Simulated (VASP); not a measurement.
```
AlV
1.0
    2.73028     0.00000     0.00000
   -1.36514     2.36449     0.00000
    0.00000     0.00000     8.73383
V Al
2 2
Cartesian
  2.73028   0.00000   0.00000
  2.73028   0.00000   4.36692
  0.00000   1.57633   2.18346
  1.36514   0.78816   6.55037
```

All values below come from PBEsol GGA, VASP's PBE PAW potentials (set 64) (plane waves; VASP 6.6.1). Settings: 400 eV cut-off, 14×14×4 Γ-centred mesh, tetrahedra with Blöchl corrections, potentials V_sv Al.

**Question.** Tabulate, up to the Fermi level, the total density of states (states/eV per cell) against energy (eV; zero at the valence-band maximum or, without a gap, the Fermi level).

**Answer.** 
```
E (eV)  DOS (states/eV)
------  ---------------
-9.99              0.00
-9.68              0.07
-9.28              0.29
-8.97              0.38
-8.56              0.58
-8.26              0.59
-7.96              0.60
-7.55              0.61
-7.24              0.61
-6.94              0.62
-6.53              0.63
-6.23              0.65
-5.82              0.67
-5.52              0.77
-5.21              0.85
-4.80              0.98
-4.50              1.15
-4.09              1.23
-3.79              1.06
-3.48              0.92
-3.08              1.52
-2.77              2.38
-2.47              2.85
-2.06              2.86
-1.76              2.19
-1.35              5.69
-1.05              4.98
-0.74              5.57
-0.33              4.14
-0.03              2.88
```
Within 2 eV below the Fermi level the largest weight inside VASP's projection spheres is V d.

The structure was generated: VAl was put into the NiAs type type (P6_3/mmc), which need not be its known phase. It was relaxed first, which changed the volume by -44 % and collapsed it into a close-packed stacking of alternating V and Al layers: each atom now has twelve near neighbours, so the cell keeps the symmetry of NiAs but not its octahedral coordination. The run is not spin-polarised, so no magnetic state was tried.
